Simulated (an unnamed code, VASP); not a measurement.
# Cross-check of GaN between VASP and the unnamed code

One calculation is typed for both programs; each brings its own data sets. How far apart do they land? The cell is taken from a series of runs on this material, whose earlier steps may have relaxed, scaled, displaced or heated it; both programs get it as it stands.

Main program and level: unnamed code; plane waves, with VASP 6.6.1 beside it; PBE.

## (1) The starting structure

The cell holds 2 atoms: 1 Ga and 1 N. Cell: a = 3.308 Å, b = 3.308 Å, c = 23.800 Å, α = 90.0°, β = 90.0°, γ = 120.0°. Vacuum lies along c.

## (2) the unnamed code: zone-centre phonons, PBE, pair 1

The unnamed code runs on its PAW soft_1 files.

Second derivatives magnify differences that forces hide, and they need a tight electronic threshold.

input.yaml

```yaml
crystal:
  lattice:
    - [3.3084887855, 0.0, 0.0]
    - [-1.6542443928, 2.8652353364, 0.0]
    - [0.0, 0.0, 23.8]
  atoms:
    - { symbol: Ga, position: [0.3333333333, 0.6666666667, 0.4201680672] }
    - { symbol: "N", position: [0.6666666667, 0.3333333333, 0.4201680672] }
  periodic: [true, true, false]
kpoints:
  mp_grid: { grid: [9, 9, 1] }
hamiltonian:
  xc: pbe
  pseudopotentials: { kind: paw, paw: { folder: soft_1 } }
scf:
  occupations: { method: fixed }
output:
  eigenvalues: true
phonons:
  method: dfpt
```

The run is started by

```
> dft run input.yaml --threads 4 --pin off --max-ram 16384MiB --backend cpu --events-out ev --progress --plain --runs-dir out
```

Numbers of over 12 decimals in the logs are rounded to 6 here.

The program printed:

```text
Warning: crystal.symmetry: narrowed to the stabiliser of the run's FFT grids — unitary ops 12 → 6. A phonons.method: dfpt run fills in the rows of the dynamical matrix that it does not solve by its symmetry operations, which is exact only for operations that map its FFT grids onto themselves: filled in by any other, the frequencies could depend on the order in which like atoms are typed, or, by more than the grids' own error, on where the crystal sits among the grids' points. Excluded: 6 operations. The run can therefore solve more perturbations, solve them on more k-points, or both, and cost more. [rest of the remark cut]
Engine: dft, x86_64-unknown-linux-gnu
Pseudopotentials: kind: paw
Pseudopotential: Ga, paw, valence charge 13, recommended cutoff 420 eV (normal), soft_1/Ga.paw
Pseudopotential: N, paw, valence charge 5, recommended cutoff 420 eV (normal), soft_1/N.paw
Functional definition: PBE
  parameter kappa = 0.804
  parameter beta = 0.066725
  exchange = pbe_x(kappa = kappa, mu = beta*pi^2/3)
  correlation = pbe_c(beta = beta)
Crystal: 2 atoms, lattice volume = 225.614 Å³
Basis set: ecut = 420 eV, 4495 PW (Γ), exchange–correlation on 48×48×320 points (8 copies of the dense FFT grid, shifted against one another)
Bands: 13, of which v1, the nominal top of the filled ones, is band 9 counted from 1 (8 counted from 0)
Symmetry: 12 space group operations
k-points: 25 of 81 (irreducible under 2 space group operations, time reversal used)
Non-local potential: Ga, projectors of the file, l = 0: 2, l = 1: 2, l = 2: 3, l = 3: 1
Non-local potential: N, projectors of the file, l = 0: 2, l = 1: 2, l = 2: 1
PAW form: soft (Blöchl's): semilocal exchange-correlation on the pseudo side does not see the compensation charge
PAW one-centre angular grid: Ga, 590 points (default); XC on 64 Gauss nodes
PAW one-centre angular grid: N, 110 points (default); XC on 64 Gauss nodes
Initial density: superposition of atomic densities (neutral atoms: chi_scale 0, normalization atom)
Initial wavefunctions: pseudopotential atomic-orbital guess
Functional: x = pbe(κ = 0.804, μ = 0.219515), c = pbe(β = 0.066725)
SCF iter   1: F=—  HF=-4169.754301 eV  |F-HF|=—  |Δ(HF+E_count)|=         —  Δρ=5.74e-2  dr2=9.89e0  ethr=3.10e-3  ⟨swp⟩=5.7  Hψ=1865  notcnv=0  defer=50
preconditioner: auto → none  [insulator: Δε(μ)=3.655 eV  Ē_g=16.459 eV  n_scr=12 (ndim 8)  ℏωp=10.5 eV  f_vac=0.790  ε∞_Penn≈1.4]
SCF iter   2: F=—  HF=-4168.328190 eV  |F-HF|=—  |Δ(HF+E_count)|=    1.43e0  Δρ=4.83e-2  dr2=4.89e0  ethr=3.10e-3  ⟨swp⟩=4.1  Hψ=1042  notcnv=0  defer=44
SCF iter   3: F=—  HF=-4167.142118 eV  |F-HF|=—  |Δ(HF+E_count)|=    1.19e0  Δρ=9.62e-3  dr2=1.28e-1  ethr=3.10e-3  ⟨swp⟩=3.2  Hψ=902  notcnv=0  defer=48
SCF iter   4: F=—  HF=-4167.139694 eV  |F-HF|=—  |Δ(HF+E_count)|=   2.42e-3  Δρ=3.87e-3  dr2=3.52e-2  ethr=7.11e-4  ⟨swp⟩=3.7  Hψ=735  notcnv=0  defer=50
SCF iter   5: F=—  HF=-4167.124907 eV  |F-HF|=—  |Δ(HF+E_count)|=   1.48e-2  Δρ=1.43e-3  dr2=6.04e-3  ethr=1.95e-4  ⟨swp⟩=2.7  Hψ=657  notcnv=0  defer=50
SCF iter   6: F=—  HF=-4167.123383 eV  |F-HF|=—  |Δ(HF+E_count)|=   1.52e-3  Δρ=7.73e-4  dr2=1.56e-3  ethr=3.36e-5  ⟨swp⟩=2.0  Hψ=485  notcnv=0  defer=50
SCF iter   7: F=—  HF=-4167.122873 eV  |F-HF|=—  |Δ(HF+E_count)|=   5.11e-4  Δρ=8.72e-5  dr2=1.53e-5  ethr=8.65e-6  ⟨swp⟩=2.6  Hψ=602  notcnv=0  defer=50
SCF iter   8: F=—  HF=-4167.122874 eV  |F-HF|=—  |Δ(HF+E_count)|=   9.81e-7  Δρ=2.08e-5  dr2=6.44e-7  ethr=8.49e-8  ⟨swp⟩=3.0  Hψ=643  notcnv=0  defer=50
SCF iter   9: F=—  HF=-4167.122863 eV  |F-HF|=—  |Δ(HF+E_count)|=   1.07e-5  Δρ=3.03e-6  dr2=1.19e-8  ethr=3.58e-9  ⟨swp⟩=2.6  Hψ=628  notcnv=0  defer=46
SCF iter  10: F=-4167.122863 eV  HF=-4167.122863 eV  |F-HF|=4.37e-11  |Δ(HF+E_count)|=   5.15e-9  Δρ=2.43e-7  dr2=8.30e-11  ethr=1.00e-12  ⟨swp⟩=14.2  Hψ=3482  notcnv=0
SCF 1 converged in 10 iterations: F = -4167.122863 eV  dr2 = 8.30e-11
  Residual-converged pass: ⟨swp⟩=1.1  Hψ=428  notcnv=0  max |occ|·‖R‖ = 7.0e-9 eV (tolerance 1.0e-8 eV)  dr2=8.30e-11  dr2_onsite=3.36e-11  max |Δocc| = 0.0e0
  greatest PAW one-centre occupation: 0.996 electrons in one spin orbital (limit 2), on the Ga atom at site 0 (counted from 0), in its partial waves of l = 2
DFPT response loops at Γ: preconditioner auto → none (the input reference at scf.mixing.eps_inf says where Resta's filter doesn't serve); β = 0.50; Broyden in place of MSR1
SCF converged after 10 iterations
Free energy (F): -4167.122863 eV
Harris-Foulkes:  -4167.122863 eV  (|F-HF|=4.37e-11)
Internal energy: -4167.122863 eV  (E = F + TS)
E sigma→0 (E₀):  -4167.122863 eV
Fermi energy:    -5.319950 eV
--- Per-component energies (eV) ---
  E_band       = -271.058231
  E_kinetic    = 235.343368
  E_local      = -18286.800178  (includes V_loc(G=0)·N_el)
  E_nonlocal   = -56.138233
  E_hartree    = 9198.191711
  E_xc         = -120.141819
  E_vxc        = -127.816453  (∫ρ·V_xc dr)
  E_paw        = -2122.174957  (= ΣΔE_a)
  E_vpaw       = -432.030572  (= ΣTr[D̂ρ^β])
  E_aug_tail   = 0.000637  (compensation charges beyond the density's cutoff)
  E_ewald      = 6984.596609
  E_smearing   = -0.000000  (= −TS)
  E_closure    = 0.000000  (closes the sum)
  Σ components = -4167.122863   (vs F -4167.122863, Δ=0.00e0)
--- Band table (eV; the first three rows and the last of 25) ---
  k-point 0: bands = [... 5 lower, -17.9357, -7.6316, -5.8142, -5.8142, -3.7282, -0.5768 (-0.5790°), -0.2604, 0.5532]
  k-point 1: bands = [... 5 lower, -17.8597, -7.4566, -6.8375, -6.0287, -2.9195, -0.4393 (-0.4407°), 0.0129, 0.7301]
  k-point 2: bands = [... 5 lower, -17.6216, -8.5072, -6.9657, -6.5262, -1.8256, -0.1792 (-0.1794°), 0.7207, 1.2334]
  k-point 24: bands = [... 5 lower, -16.9786, -10.2637, -8.1310, -5.9461, -0.3165, 0.0896, 2.2665, 2.6791]
  ° read free of the cell's end (the report's vacuum.weakly_bound_levels)
--- Phonons (Γ-DFPT): 4 representative perturbations + reference, on 25 of 81 k-points (Σ response iterations 19) ---
  ASR residual: 5.993e-4 → 0.000e0 eV/Å²; symmetrization residual: 2.355e-6 eV/Å²
  The last average, over the group as it would stand without the narrowing to the FFT grids, took up to 7.105e-15 eV/Å² of the zone centre's force constants
  ASR residual per site (eV/Å²): 5.99e-4 2.44e-4
  Γ frequencies (cm⁻¹): 0.00 0.00 0.00 296.22 603.84 603.84
  non-analytic LO–TO correction: not included (Born effective charges unavailable; polar crystals: no LO–TO splitting at Γ)
```

Elapsed: 5 s, on 4 threads of AMD EPYC 9R45 (Zen 5), shared host; peak memory 0.76 GiB.

[end of part 1 of 3]

[Lines on the potential files, build, host, timing and source positions are cut from VASP's logs without a mark.]

[Logs are printed without paths, hosts, clocks, repeated set-up lines and the standing remarks that a program may print on its own settings, such as how far it seeks lower states.]

[Hosts, paths, dates, database ids (printed as entryN), source tags and the programs' standing remarks are cut or masked in the printed files.]

[VASP runs that did not converge can be left out without a line of their own.]
